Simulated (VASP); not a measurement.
Method: PBEsol GGA, VASP's PBE PAW potentials (set 64) (plane waves; VASP).

The input files of a VASP run:

INCAR:
```
# general
SYSTEM   =  TiS2
PREC     =  Accurate
ENCUT    =  520
LREAL    =  F   # projection in real space or not
LASPH    =  T   # aspherical one-centre terms
ICHARG   =  11   # fixed density

# electronic loop
EDIFF    =  1E-7
NELM     =  100   # most electronic steps
ALGO     =  Normal
LMAXMIX  =  4

# smearing
ISMEAR   =  0
SIGMA    =  0.05   # width (eV)

# functional
GGA      =  PS   # PBEsol

# output
LWAVE    =  F
LCHARG   =  F
LORBIT   =  11   # lm-projected
```

**KPOINTS**
```
k-points along high-symmetry lines
10
Line-mode
Reciprocal
  0.000000   0.000000   0.000000 ! GAMMA
  0.500000  -0.000000   0.000000 ! M

  0.500000  -0.000000   0.000000 ! M
  0.333333   0.333333   0.000000 ! K

  0.333333   0.333333   0.000000 ! K
  0.000000   0.000000   0.000000 ! GAMMA

  0.000000   0.000000   0.000000 ! GAMMA
  0.000000   0.000000   0.500000 ! A

  0.000000   0.000000   0.500000 ! A
  0.500000  -0.000000   0.500000 ! L

  0.500000  -0.000000   0.500000 ! L
  0.333333   0.333333   0.500000 ! H

  0.333333   0.333333   0.500000 ! H
  0.000000   0.000000   0.500000 ! A

  0.500000  -0.000000   0.500000 ! L
  0.500000  -0.000000   0.000000 ! M

  0.333333   0.333333   0.500000 ! H
  0.333333   0.333333   0.000000 ! K
```

**POSCAR**
```
TiS2
1
    1.6708086129    -2.8939257580     0.0000000000
    1.6708086129     2.8939257580     0.0000000000
    0.0000000000     0.0000000000     5.7058874975
Ti S
1 2
Direct
  1.0000000000   1.0000000000   0.0000000000
  0.3333330000   0.6666670000   0.2508199430
  0.6666670000   0.3333330000   0.7491800570
```

POTCAR, in this order: Ti_sv S (PBE.64 set). Program: vasp_std. Read from the step before: CHGCAR.

Output of the run:

### OUTCAR
```
 ion  position               nearest neighbor table
   1  0.000  0.000  0.000-   2 2.40   3 2.40   3 2.40   2 2.40   3 2.40   2 2.40
   2  0.333  0.667  0.251-   1 2.40   1 2.40   1 2.40
   3  0.667  0.333  0.749-   1 2.40   1 2.40   1 2.40
  LATTYP: Found a hexagonal cell.
 ALAT       =     3.3416175295
 C/A-ratio  =     1.7075226135
 Subroutine PRICEL returns:
 Original cell was already a primitive cell.
 Subroutine GETGRP returns: Found 12 space group operations
The static configuration has the point symmetry D_3d.
The dynamic configuration has the point symmetry D_3d.
 Subroutine INISYM returns: Found 12 space group operations
   k-points           NKPTS =     90   k-points in BZ     NKDIM =     90   number of bands    NBANDS=     16
   number of dos      NEDOS =    301   number of ions     NIONS =      3
   total plane-waves  NPLWV =  32928
   dimension x,y,z NGX =    28 NGY =   28 NGZ =   42
   dimension x,y,z NGXF=    56 NGYF=   56 NGZF=   84
   ions per type =               1   2
   PREC   = accura    normal or accurate (medium, high low for compatibility)
   ISTART =      0    job   : 0-new  1-cont  2-samecut
   ICHARG =     11    charge: 1-file 2-atom 10-const
   ISPIN  =      1    spin polarized calculation?
   LNONCOLLINEAR =      F non collinear calculations
   LSORBIT =      F    spin-orbit coupling
   INIWAV =      1    electr: 0-lowe 1-rand  2-diag
   ENCUT  =  520.0 eV  38.22 Ry    6.18 a.u.   6.21  6.21 10.61*2*pi/ulx,y,z
   NELM   =    100;   NELMIN=  2; NELMDL= -5     # of ELM steps
   EDIFF  = 0.1E-06   stopping-criterion for ELM
   LREAL  =      F    real-space projection
   NLSPLINE    = F    spline interpolate recip. space projectors
   LMAXMIX     =    4 max onsite mixed and CHGCAR
   VOSKOWN=      0    Vosko Wilk Nusair interpolation
   EDIFFG = 0.1E-05   stopping-criterion for IOM
   NSW    =      0    number of steps for IOM
   NBLOCK =      1;   KBLOCK =      1    inner block; outer block
   IBRION =     -1    ionic relax: 0-MD 1-quasi-New 2-CG
   NFREE  =      0    steps in history (QN), initial steepest desc. (CG)
   ISIF   =      2    stress and relaxation
   ISYM   =      2    0-nonsym 1-usesym 2-fastsym
   TEIN   =    0.0    initial temperature
   TEBEG  =    0.0;   TEEND  =   0.0 temperature during run
   SMASS  =  -3.00    Nose mass-parameter (am)
   PSTRESS=    0.0 pullay stress
   NELECT =      24.0000    total number of electrons
   EFERMI =   0.00;   METHOD = LEGACY
   ISMEAR =     0;   SIGMA  =   0.05  broadening in eV -4-tet -1-fermi 0-gaus
   IALGO  =     38    algorithm
   LDIAG  =      T    sub-space diagonalisation (order eigenvalues)
   IMIX   =      4    mixing-type and parameters
     AMIX     =   0.40;   BMIX     =  1.00
     AMIX_MAG =   1.60;   BMIX_MAG =  1.00
     AMIN     =   0.10
   GGA     = PS    functional components
   VOSKOWN =     0    Vosko Wilk Nusair interpolation
   LHFCALC =     F    Hartree Fock is set to
   LHFONE  =     F    Hartree Fock one center treatment
   AEXX    =    0.0000 exact exchange contribution
   IVDW    =     0    specifies the selected vdW correction
   LEPSILON=     F    determine dielectric tensor
   LRPA    =     F    only Hartree local field effects (RPA)
  energy-cutoff  :      520.00
  volume of cell :       55.18
      direct lattice vectors                 reciprocal lattice vectors
     1.670808613 -2.893925758  0.000000000     0.299256298 -0.172775683  0.000000000
     1.670808613  2.893925758  0.000000000     0.299256298  0.172775683  0.000000000
     0.000000000  0.000000000  5.705887498     0.000000000  0.000000000  0.175257574
 k-point     1 :   0.0000 0.0000 0.0000  plane waves:    1485
 k-point     2 :   0.0556 0.0000 0.0000  plane waves:    1505
 k-point     3 :   0.1111 0.0000 0.0000  plane waves:    1479
 k-point     4 :   0.1667 0.0000 0.0000  plane waves:    1481
 k-point     5 :   0.2222 0.0000 0.0000  plane waves:    1483
 k-point     6 :   0.2778 0.0000 0.0000  plane waves:    1485
 k-point     7 :   0.3333 0.0000 0.0000  plane waves:    1493
 k-point     8 :   0.3889 0.0000 0.0000  plane waves:    1498
...
```

File OSZICAR:
```
       N       E                     dE             d eps       ncg     rms          rms(c)
DAV:   1     0.197619912451E+03    0.19762E+03   -0.12257E+04  2880   0.153E+03
DAV:   2    -0.222884618043E+01   -0.19985E+03   -0.19802E+03  3264   0.383E+02
DAV:   3    -0.197396791751E+02   -0.17511E+02   -0.16934E+02  4608   0.103E+02
DAV:   4    -0.202613119511E+02   -0.52163E+00   -0.51743E+00  3464   0.175E+01
DAV:   5    -0.202838202091E+02   -0.22508E-01   -0.22489E-01  4512   0.309E+00
DAV:   6    -0.202840772328E+02   -0.25702E-03   -0.25702E-03  3680   0.308E-01
DAV:   7    -0.202840844889E+02   -0.72561E-05   -0.72558E-05  4648   0.425E-02
DAV:   8    -0.202840845650E+02   -0.76054E-07   -0.76363E-07  3728   0.425E-03
   1 F= -.20284085E+02 E0= -.20281730E+02  d E =-.470922E-02
```

**OUTCAR**
```
 val. band max:        5.9038716523   @ k =   0.5000   0.0000   0.1111

 cond. band min:       5.9094228355   @ k =   0.0000   0.0000   0.2778



 k-point     1 :       0.0000    0.0000    0.0000
  band No.  band energies     occupation
      1     -51.4934      2.00000
      2     -27.8423      2.00000
      3     -27.7787      2.00000
      4     -27.7787      2.00000
      5      -8.1700      2.00000
      6      -6.4207      2.00000
      7       0.1588      2.00000
      8       3.0545      2.00000
      9       3.0545      2.00000
     10       5.6930      2.00000
     11       6.0166      0.00241
     12       6.0166      0.00241
     13       6.3125      0.00000
     14       6.3125      0.00000
     15       6.5948      0.00000
     16       9.4138      0.00000

 k-point     2 :       0.0556    0.0000    0.0000
  band No.  band energies     occupation
      1     -51.4929      2.00000
      2     -27.8413      2.00000
      3     -27.7838      2.00000
      4     -27.7799      2.00000
      5      -8.1300      2.00000
      6      -6.4105      2.00000
      7       0.2074      2.00000
      8       2.9673      2.00000
      9       3.0685      2.00000
     10       5.5728      2.00000
     11       5.7098      2.00000
     12       5.7320      2.00000
     13       6.4363      0.00000
     14       6.5814      0.00000
     15       6.7138      0.00000
     16       9.3215      0.00000

 k-point     3 :       0.1111    0.0000    0.0000
  band No.  band energies     occupation
      1     -51.4915      2.00000
      2     -27.8384      2.00000
      3     -27.7982      2.00000
      4     -27.7831      2.00000
      5      -8.0120      2.00000
      6      -6.3809      2.00000
      7       0.3512      2.00000
      8       2.7442      2.00000
      9       3.1069      2.00000
     10       4.8372      2.00000
     11       5.3530      2.00000
     12       5.6929      2.00000
     13       6.4084      0.00000
     14       6.9079      0.00000
...
```

The density is held fixed in this step, so its total energy and stress have no physical meaning. Without a dispersion term in the relaxation, distances and binding between the weakly bound layers, chains or molecules are unreliable, and so is what depends on them.

The compound is TiS2 in the 1T layered structure. It was relaxed first.
